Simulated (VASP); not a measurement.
These are PBEsol GGA, VASP's PBE PAW potentials (set 64) (plane waves; VASP) values and carry that method's errors. For the alloy's cell: Settings: 520 eV cut-off, 8×8×8 Γ-centred mesh, tetrahedra with Blöchl corrections, potentials Ti_sv C Nb_sv.

```
end member       E (eV/atom)  V (Å³/atom)  gap (eV)
---------------  -----------  -----------  --------
NbC (rock salt)     -10.9286        11.00      0.00
TiC (rock salt)      -9.9009         9.90      0.00
```

An ordered cell with a fraction 0.75 of the second end member relaxes to

```cif
data_C4NbTi3
_chemical_formula_sum 'Ti3 C4 Nb1'
_space_group_name_H-M_alt 'Pm-3m'
_space_group_IT_number 221
_space_group_name_Hall '-P 4 2 3'
_cell_length_a 4.33896
_cell_length_b 4.33896
_cell_length_c 4.33896
_cell_angle_alpha 90.000
_cell_angle_beta 90.000
_cell_angle_gamma 90.000
loop_
_atom_site_label
_atom_site_type_symbol
_atom_site_symmetry_multiplicity
_atom_site_Wyckoff_symbol
_atom_site_fract_x
_atom_site_fract_y
_atom_site_fract_z
_atom_site_occupancy
Ti1 Ti 3 c 0.00000 0.50000 0.50000 1
C1 C 3 d 0.00000 0.00000 0.50000 1
C2 C 1 b 0.50000 0.50000 0.50000 1
Nb1 Nb 1 a 0.00000 0.00000 0.00000 1
```

Task: Estimate the mixing energy, the deviation from a linear volume and the gap.

Result: Its energy is -10.1877 eV/atom, so the mixing energy is -30 meV/atom. The volume of 10.21 Å³/atom lies +0.3 % from the linear mean. The cell is without a gap at this level.
